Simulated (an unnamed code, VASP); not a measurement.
## Two plane-wave programs on ZnPb

```
Pb Zn
1.0
     0.00000    2.95352    2.95352
     2.95352    0.00000    2.95352
     2.95352    2.95352    0.00000
Pb Zn
1 1
Cartesian
  0.0000 0.0000 0.0000
  2.9535 2.9535 2.9535
```

The cell was built by a generator and needn't be a form met in nature.

Alike in both runs: functional PBE; k mesh 6 × 6 × 6; occupations fermi-dirac, width 0.0538 eV; no spin polarisation.

The unnamed code relaxed the structure, and its values are those at the end. VASP's run is a single point on that final structure, the one shown.

|  | VASP | unnamed code |
| --- | --- | --- |
| version | VASP 6.6.1 | unnamed code |
| potentials or method | VASP PAW PBE potentials, release 64 (Pb_d, Zn) | PAW plane waves |
| plane-wave cutoff (eV) | 520 | 420 |
| valence electrons in the cell | 26 | 26 |

|  | VASP | unnamed code | unnamed code less VASP |
| --- | --- | --- | --- |
| gap on the k mesh at the Fermi level (eV) | none | none | - |
| pressure (GPa) | 0.1 | 0.0 | -0.08 |

A gap of «none» marks a metal or a gap that the smearing closes.

Spin-orbit coupling is left out, which matters for the levels of Pb.

Cost of the runs:

- unnamed code: 7.8 s of wall time on 1 thread of an Arm Neoverse V1, started by `dft run input.yaml --threads 1 --pin off --max-ram 2560MiB --backend cpu --events-out ev --progress --plain --runs-dir out`.

Each time is that of a single run on a shared host, so it is rough. The unnamed code's time covers its whole relaxation, of 6 steps. The unnamed code was a development build. These times show the scale of the cost.
